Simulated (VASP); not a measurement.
# AgGeI3 with PBE: from relaxation to properties, part 3 of 5

Aim: relax AgGeI3, then compute properties on the relaxed cell. The cell is invented: it takes the structure of a Materials Project entry for CsGeBr3 (space group 160 there), with some of its atoms replaced by other elements, volume scaled by an estimate. It may not be a known or stable phase. Left out of this account: 1 further run (dielectric: a response that the mesh can't converge at so small a gap).

VASP 6.6.1; PBE; plane waves and PAW (I, Ag, Ge_d); invented cell.

So far, gap on the k-mesh (eV): step 4 (second relaxation) 0.599; step 5 (density, ELF and potential (PBE)) 0.599. The relaxed cell has a = 8.735, c = 11.866 Å (conventional setting).

### 6. Band structure (PBE)

Levels along the symmetry lines show where the bands peak and cross; KPOINTS_OPT computes them in the converged potential.

INCAR reads:

```
SYSTEM = AgGeI3
PREC = Accurate
ENCUT = 410
EDIFF = 1E-06
NELM = 100
ISMEAR = -1
SIGMA = 0.05
LREAL = .FALSE.
ALGO = Normal
GGA = PE
NBANDS = 38
LORBIT = 11
LWAVE = .FALSE.
LCHARG = .FALSE.
KPAR = 2
```

POSCAR reads:

```
AgGeI3
1.0
    4.3677381559      2.5217144412      3.9553769861
   -4.3677381559      2.5217144412      3.9553769861
    0.0000000000     -5.0434288825      3.9553769861
I Ag Ge
3 1 1
Direct
    0.0939334019      0.5547459791      0.5547459788
    0.5547459788      0.5547459788      0.0939334023
    0.5547459791      0.0939334019      0.5547459788
    0.7869315498      0.7869315498      0.7869315498
    0.5276430904      0.5276430904      0.5276430904
```

KPOINTS reads:

```
Automatic mesh
0
Gamma
4 4 4
0 0 0
```

KPOINTS_OPT reads:

```
Line mode
16
Line-mode
Reciprocal
  0.00000000   0.00000000   0.00000000 GAMMA
  0.50000000   0.00000000   0.00000000 L

  0.50000000   0.00000000   0.00000000 L
  0.50000000   0.43763890  -0.43763890 B1

  0.56236110   0.50000000   0.43763890 B
  0.50000000   0.50000000   0.50000000 Z

  0.50000000   0.50000000   0.50000000 Z
  0.00000000   0.00000000   0.00000000 GAMMA

  0.00000000   0.00000000   0.00000000 GAMMA
  0.46881945   0.00000000  -0.46881945 X

  0.53118055   0.46881945   0.00000000 Q
  0.50000000   0.50000000   0.00000000 F

  0.50000000   0.50000000   0.00000000 F
  0.53118055   0.53118055   0.43763890 P1

  0.53118055   0.53118055   0.43763890 P1
  0.50000000   0.50000000   0.50000000 Z

  0.50000000   0.00000000   0.00000000 L
  0.56236110   0.46881945   0.46881945 P
```

The projector-augmented-wave data sets are I, Ag and Ge_d (PBE family, release 64).

On the command line:

```sh
mpirun -np 2 vasp_std
```

What it wrote:

```text
[... set-up lines as in an earlier step ...]
 entering main loop
       N       E                     dE             d eps       ncg     rms          rms(c)
DAV:   1     0.308179990287E+03    0.30818E+03   -0.16565E+04  1262   0.115E+03
DAV:   2     0.282482088664E+02   -0.27993E+03   -0.26329E+03  1130   0.355E+02
DAV:   3    -0.111829176189E+02   -0.39431E+02   -0.39149E+02  1166   0.921E+01
DAV:   4    -0.130128369788E+02   -0.18299E+01   -0.18284E+01  1138   0.237E+01
DAV:   5    -0.130953407558E+02   -0.82504E-01   -0.82501E-01  1346   0.484E+00    0.635E+00
DAV:   6    -0.127221552503E+02    0.37319E+00   -0.61793E-01  1156   0.913E+00    0.479E+00
DAV:   7    -0.127126273416E+02    0.95279E-02   -0.46261E-01  1178   0.238E+00    0.224E+00
DAV:   8    -0.127107775487E+02    0.18498E-02   -0.29550E-02  1110   0.116E+00    0.826E-01
DAV:   9    -0.127114028111E+02   -0.62526E-03   -0.50931E-03  1160   0.576E-01    0.159E-01
DAV:  10    -0.127115094205E+02   -0.10661E-03   -0.67104E-04  1084   0.210E-01    0.693E-02
DAV:  11    -0.127116515370E+02   -0.14212E-03   -0.33917E-04  1132   0.103E-01    0.547E-02
DAV:  12    -0.127116345064E+02    0.17031E-04   -0.65734E-05  1144   0.671E-02    0.318E-02
DAV:  13    -0.127116395187E+02   -0.50122E-05   -0.14221E-05  1078   0.220E-02    0.696E-03
DAV:  14    -0.127116390192E+02    0.49949E-06   -0.16411E-06   964   0.112E-02
   1 F= -.12711639E+02 E0= -.12711599E+02  d E =-.800624E-04
 Start KPOINTS_OPT (optional k-point list driver)
k-point batch [1-13\144]
       N       E                     dE             ncg
DAV:   1    -0.893297371668E+03   -0.39289E+04     1236
DAV:   2    -0.459263739220E+04   -0.36993E+04     1106
DAV:   3    -0.510613371559E+04   -0.51350E+03     1232
DAV:   4    -0.513006539692E+04   -0.23932E+02     1160
DAV:   5    -0.513112345261E+04   -0.10581E+01     1346
DAV:   6    -0.513114841643E+04   -0.24964E-01     1280
DAV:   7    -0.513114902627E+04   -0.60984E-03     1412
DAV:   8    -0.513114904531E+04   -0.19038E-04     1152
DAV:   9    -0.513114904603E+04   -0.72397E-06      716
[...]
k-point batch [144-144\144]
       N       E                     dE             ncg
DAV:   1     0.974584897681E+04   -0.10440E+04       98
DAV:   2     0.947382570623E+04   -0.27202E+03       90
DAV:   3     0.943673613466E+04   -0.37090E+02       82
DAV:   4     0.943509622235E+04   -0.16399E+01       96
DAV:   5     0.943502044856E+04   -0.75774E-01       98
DAV:   6     0.943501939721E+04   -0.10513E-02      104
DAV:   7     0.943501936046E+04   -0.36755E-04      106
DAV:   8     0.943501935877E+04   -0.16808E-05       96
DAV:   9     0.943501935870E+04   -0.74098E-07       58
```

Run time: 4.4 min. Hardware: 2 MPI ranks of AMD EPYC 7R43, shared host; peak memory 0.61 GiB.

Parts of OUTCAR (step 6):

```text
   k-points           NKPTS =     13   k-points in BZ     NKDIM =     13   number of bands    NBANDS=     38

   NELECT =      46.0000    total number of electrons

 E-fermi :   0.1628

 k-point     1 :       0.0000    0.0000    0.0000
  band No.  band energies     occupation
    ...
     19      -1.3810      2.00000
     20      -0.9890      2.00000
     21      -0.7879      2.00000
     22      -0.5142      2.00000
     23      -0.5142      2.00000
     24       2.4130      0.00000
     25       3.9363      0.00000
     26       4.4169      0.00000
     27       4.4169      0.00000
     28       5.3428      0.00000
    ...

  Total       -0.0090667     -0.0090667      0.0383371      0.0000000     -0.0000000      0.0000000
  in kB       -0.0555734     -0.0555734      0.2349837      0.0000000     -0.0000000      0.0000000
  external PRESSURE =       0.0412789 kB  Pullay stress =       0.0000000 kB

 POSITION                                       TOTAL-FORCE (eV/Angst)
 -----------------------------------------------------------------------------------
     -2.01271     -1.16204      4.76000        -0.003432     -0.001981      0.004565
      0.00000      2.32408      4.76000         0.000000      0.003962      0.004565
      2.01271     -1.16204      4.76000         0.003432     -0.001981      0.004565
      0.00000     -0.00000      9.33783         0.000000      0.000000     -0.010037
      0.00000     -0.00000      6.26108         0.000000      0.000000     -0.003657
 -----------------------------------------------------------------------------------
    total drift:                               -0.000000     -0.000003     -0.000839

  FREE ENERGIE OF THE ION-ELECTRON SYSTEM (eV)
  ---------------------------------------------------
  free  energy   TOTEN  =       -12.7116390192 eV

  energy  without entropy=      -12.7115589568  energy(sigma->0) =      -12.71159899

[... 8 parts as in an earlier step ...]

[... 8 further parts left out ...]
```

Spin-orbit coupling is off here; with elements this heavy it splits and shifts levels by tenths of an eV or more.

Numbers from this step:

* SCF cycles: 14
* bands: 38
* Fermi energy: 0.1628 eV
* pressure: 0.004128 GPa
* least gap on mesh and path: 0.5984 eV
* least direct gap on mesh and path: 0.5985 eV

Electronic bands along the path, in eV, zero at the valence-band top; v1 is the highest filled band, c1 the lowest empty one:

```
          point     v4     v3     v2     v1    c1    c2    c3    c4
              Γ  -0.84  -0.64  -0.36  -0.36  2.56  4.09  4.57  4.57
0.53 of the way  -0.87  -0.82  -0.60  -0.38  2.94  3.41  4.34  4.60
              L  -1.04  -1.01  -0.55  -0.39  2.29  3.49  4.40  4.62
0.47 of the way  -0.98  -0.80  -0.42  -0.37  2.01  3.38  3.66  3.98
             B1  -0.41  -0.34  -0.18  -0.02  0.80  2.13  2.20  3.70
      jump to B  -0.41  -0.34  -0.18  -0.02  0.80  2.13  2.20  3.70
0.47 of the way  -0.37  -0.24  -0.18  -0.01  0.66  2.09  2.11  3.68
              Z  -0.35  -0.19  -0.19   0.00  0.60  2.08  2.08  3.67
0.47 of the way  -0.96  -0.48  -0.28  -0.28  2.05  3.18  3.18  3.90
              Γ  -0.84  -0.64  -0.36  -0.36  2.56  4.09  4.57  4.57
0.53 of the way  -1.06  -0.81  -0.56  -0.48  3.12  3.39  3.71  4.49
              X  -1.13  -0.98  -0.24  -0.18  1.63  2.38  3.90  4.44
      jump to Q  -1.13  -0.98  -0.24  -0.18  1.63  2.38  3.90  4.44
0.53 of the way  -1.12  -0.99  -0.23  -0.17  1.60  2.36  3.90  4.44
              F  -1.12  -0.99  -0.23  -0.17  1.59  2.35  3.90  4.44
0.47 of the way  -0.77  -0.73  -0.18  -0.17  1.41  2.27  3.39  3.91
             P1  -0.39  -0.31  -0.18  -0.02  0.76  2.12  2.17  3.69
0.53 of the way  -0.36  -0.22  -0.18   0.00  0.64  2.09  2.10  3.67
              Z  -0.35  -0.19  -0.19   0.00  0.60  2.08  2.08  3.67
      jump to L  -1.04  -1.01  -0.55  -0.39  2.29  3.49  4.40  4.62
0.53 of the way  -0.83  -0.62  -0.40  -0.27  1.86  2.85  3.29  3.93
              P  -0.39  -0.31  -0.18  -0.02  0.76  2.12  2.17  3.69
```

Of the projections kept (I, Ag, Ge), the largest for each band there; the rest of the weight can lie on other orbitals:

```
point      v4      v3      v2      v1       c1       c2       c3       c4
    Γ  I 0.74  I 1.00  I 0.70  I 0.70  Ag 0.59  Ge 0.48  Ge 0.60  Ge 0.60
    L  I 0.91  I 0.79  I 0.64  I 0.77  Ge 0.61  Ag 0.50  Ge 0.46  Ge 0.57
   B1  I 0.96  I 0.70  I 0.77  I 0.59  Ge 0.44  Ge 0.63  Ge 0.63  Ag 0.60
    B  I 0.96  I 0.70  I 0.77  I 0.59  Ge 0.44  Ge 0.63  Ge 0.63  Ag 0.60
    Z  I 1.00  I 0.74  I 0.74  I 0.60  Ge 0.52  Ge 0.64  Ge 0.64  Ag 0.61
    Γ  I 0.74  I 1.00  I 0.70  I 0.70  Ag 0.59  Ge 0.48  Ge 0.60  Ge 0.60
```

The path finds the gap of the mesh within 0.02 eV, so the mesh comes close to both band edges.

### 7. Density of states (PBE)

A density of states needs more k-points than a total energy; ISMEAR = -5 takes tetrahedra, and LORBIT projects the states on the PAW spheres. The mesh is finer than in the run before.

INCAR: that of step 6 with these lines changed.

```diff
@@ -5,3 +5,3 @@
 NELM = 100
-ISMEAR = -1
+ISMEAR = -5
 SIGMA = 0.05
@@ -15 +15,2 @@
 KPAR = 2
+NEDOS = 2001
```

POSCAR is that of step 6.

KPOINTS reads:

```
Automatic mesh
0
Gamma
5 5 5
0 0 0
```

On the command line:

```sh
mpirun -np 2 vasp_std
```

What it wrote:

```text
[... set-up lines as in an earlier step ...]
 entering main loop
       N       E                     dE             d eps       ncg     rms          rms(c)
DAV:   1     0.304270781680E+03    0.30427E+03   -0.16803E+04  1826   0.115E+03
DAV:   2     0.271176418292E+02   -0.27715E+03   -0.26059E+03  1632   0.333E+02
DAV:   3    -0.112568979235E+02   -0.38375E+02   -0.38087E+02  1738   0.914E+01
DAV:   4    -0.130288125935E+02   -0.17719E+01   -0.17705E+01  1688   0.237E+01
DAV:   5    -0.131083891351E+02   -0.79577E-01   -0.79575E-01  1934   0.472E+00    0.636E+00
DAV:   6    -0.127386929167E+02    0.36970E+00   -0.61318E-01  1684   0.912E+00    0.480E+00
DAV:   7    -0.127294018118E+02    0.92911E-02   -0.46312E-01  1672   0.238E+00    0.222E+00
DAV:   8    -0.127274658118E+02    0.19360E-02   -0.29990E-02  1634   0.119E+00    0.815E-01
DAV:   9    -0.127280789160E+02   -0.61310E-03   -0.51659E-03  1672   0.584E-01    0.155E-01
DAV:  10    -0.127281786457E+02   -0.99730E-04   -0.66915E-04  1606   0.211E-01    0.689E-02
DAV:  11    -0.127283216232E+02   -0.14298E-03   -0.34786E-04  1644   0.106E-01    0.550E-02
DAV:  12    -0.127283035799E+02    0.18043E-04   -0.66817E-05  1688   0.672E-02    0.331E-02
DAV:  13    -0.127283083269E+02   -0.47470E-05   -0.14164E-05  1582   0.212E-02    0.710E-03
DAV:  14    -0.127283077830E+02    0.54391E-06   -0.17344E-06  1420   0.115E-02
   1 F= -.12728308E+02 E0= -.12728308E+02  d E =0.000000E+00
```

The job ended after 54 s (2 MPI ranks; peak memory 0.61 GiB; 1.8 min of CPU time).

OUTCAR, selected parts (step 7):

```text
   k-points           NKPTS =     19   k-points in BZ     NKDIM =     19   number of bands    NBANDS=     38

   NELECT =      46.0000    total number of electrons

 E-fermi :  -0.2796

 k-point     1 :       0.0000    0.0000    0.0000
  band No.  band energies     occupation
    ...
     19      -1.3832      2.00000
     20      -0.9908      2.00000
     21      -0.7905      2.00000
     22      -0.5152      2.00000
     23      -0.5152      2.00000
     24       2.4143      0.00000
     25       3.9364      0.00000
     26       4.4158      0.00000
     27       4.4158      0.00000
     28       5.3436      0.00000
    ...

  Total       -0.0656782     -0.0656782     -0.1052312      0.0000000      0.0000000      0.0000000
  in kB       -0.4025691     -0.4025690     -0.6450054      0.0000000      0.0000000      0.0000000
  external PRESSURE =      -0.4833811 kB  Pullay stress =       0.0000000 kB

 POSITION                                       TOTAL-FORCE (eV/Angst)
 -----------------------------------------------------------------------------------
     -2.01271     -1.16204      4.76000        -0.009363     -0.005405      0.000341
      0.00000      2.32408      4.76000         0.000000      0.010811      0.000341
      2.01271     -1.16204      4.76000         0.009363     -0.005405      0.000341
      0.00000     -0.00000      9.33783         0.000000      0.000000     -0.025257
      0.00000     -0.00000      6.26108         0.000000     -0.000000      0.024234
 -----------------------------------------------------------------------------------
    total drift:                               -0.000000     -0.000003     -0.000800

  FREE ENERGIE OF THE ION-ELECTRON SYSTEM (eV)
  ---------------------------------------------------
  free  energy   TOTEN  =       -12.7283077830 eV

  energy  without entropy=      -12.7283077830  energy(sigma->0) =      -12.72830778

[... 6 parts as in an earlier step ...]

[... 10 further parts left out ...]
```

This step gave:

| Item | Value |
| --- | --- |
| irreducible k-points | 19 |
| free energy (TOTEN) | -12.73 eV |
| Fermi energy | -0.2796 eV |
| pressure | -0.04834 GPa |
| valence top at k | -0.4, 0.4, 0.4 |
| conduction bottom at k | 0.4, 0.4, 0.4 |
| least direct gap at k | -0.4, 0.4, 0.4 |
| gap on the k-mesh | 1.287 eV |
| least direct gap on the k-mesh | 1.354 eV |

The density of states has structure finer than the step of the table below, so its rows give means over 0.5 eV, whole bins alone (the curve runs from -12.0 to 6.34 eV). Peaks (eV: height): total -11.45: 38.3, -3.49: 18.2, -3.30: 38.4, -2.89: 36.6; Ag d -3.30: 21.6, -2.89: 30.5; I p -3.30: 6.29, -1.05: 5.61, -0.71: 6.14, -0.24: 7.14; Ge p -3.60: 1.02, 3.60: 0.936, 3.98: 1.12, 4.63: 1.02; Ag s -3.60: 0.549, -3.30: 1.06, 3.60: 0.355, 3.98: 0.536.

States under -12.0 eV and over 6.3 eV are left out; flat bands give spikes narrower than the energy grid, so sums over such rows miss the true count of states. Table of density of states by energy, zero at the valence-band top; means over each step; 7 of 8 lines; values in states/eV/cell:

```
energy (eV)    total    Ag d      I p     Ge p     Ag s     Ge s     Ag p
      -11.5     8.01  0.0373  0.00439   0.0394   0.0209  0.00114   0.0218
      -11.0        0       0        0        0        0        0        0
      -10.5        0       0        0        0        0        0        0
      -10.0        0       0        0        0        0        0        0
       -9.5        0       0        0        0        0        0        0
       -9.0        0       0        0        0        0        0        0
       -8.5        0       0        0        0        0        0        0
       -8.0        0       0        0        0        0        0        0
       -7.5     1.46  0.0136    0.124  0.00207   0.0118    0.689  0.00559
       -7.0     2.56  0.0405    0.202  0.00522  0.00913     1.24  0.00850
       -6.5   4.4e-4       0   2.7e-5        0   3.9e-6   2.2e-4        0
       -6.0        0       0        0        0        0        0        0
       -5.5        0       0        0        0        0        0        0
       -5.0        0       0        0        0        0        0        0
       -4.5        0       0        0        0        0        0        0
       -4.0        0       0        0        0        0        0        0
       -3.5     12.9    6.38     2.38    0.417    0.224   0.0803   0.0575
       -3.0     10.7    8.44    0.617   0.0576   0.0189   0.0165  0.00424
       -2.5     3.12    1.89    0.318    0.103   0.0691   0.0625  0.00728
       -2.0     5.99    1.89     1.50    0.301   0.0641   0.0272   0.0319
       -1.5     6.72   0.718     2.57    0.201    0.117   0.0255   0.0573
       -1.0     7.15   0.421     3.30   0.0661   0.0251   0.0250   0.0723
       -0.5     8.34   0.790     3.77    0.154   0.0334    0.171   0.0664
        0.0     4.24   0.498     1.96   0.0706  0.00739    0.129   0.0275
        0.5        0       0        0        0        0        0        0
        1.0        0       0        0        0        0        0        0
        1.5    0.348  0.0120   0.0424   0.0725   0.0274   0.0137  0.00622
        2.0     1.29  0.0388    0.157    0.296   0.0680   0.0440   0.0283
        2.5     2.43  0.0501    0.278    0.604    0.101   0.0433   0.0369
        3.0     2.02  0.0249    0.241    0.454    0.142   0.0160   0.0270
        3.5     2.64  0.0248    0.386    0.579    0.182   0.0196   0.0405
        4.0     4.34  0.0353    0.684    0.753    0.290   0.0303    0.130
        4.5     2.96  0.0223    0.567    0.710   0.0816   0.0129   0.0626
        5.0  0.00244       0   5.5e-4   7.4e-4   2.0e-5   5.0e-6   2.5e-5
        5.5     1.54  0.0104    0.121   0.0514   0.0855  0.00542   0.0480
        6.0     4.65  0.0334    0.226   0.0724    0.143  0.00801    0.197
```

The gap on this mesh is 1.29 eV, over the 0.60 eV of the band run, since this mesh misses a band edge. In the top eV of the valence band the largest shares in the PAW spheres are I p 45 % and Ag d 10 %; in the lowest eV of the conduction band, Ge p 23 %, I p 12 % and Ag s 6 %. The rest lies in smaller channels or between the spheres.

(Continued in part 4 of 5.)

[Lines on the potential files, build, host, timing and source positions are cut from VASP's logs without a mark.]

[Logs are printed without paths, hosts, clocks, repeated set-up lines and the standing remarks that a program may print on its own settings, such as how far it seeks lower states.]

[Hosts, paths, dates, database ids (printed as entryN), source tags and the programs' standing remarks are cut or masked in the printed files.]

[A measured line is paired with the nearest computed mode of its activity, which favours agreement.]

[In band tables of VASP the shares of atoms and orbitals are scaled to a sum of 1 inside the atoms' spheres.]
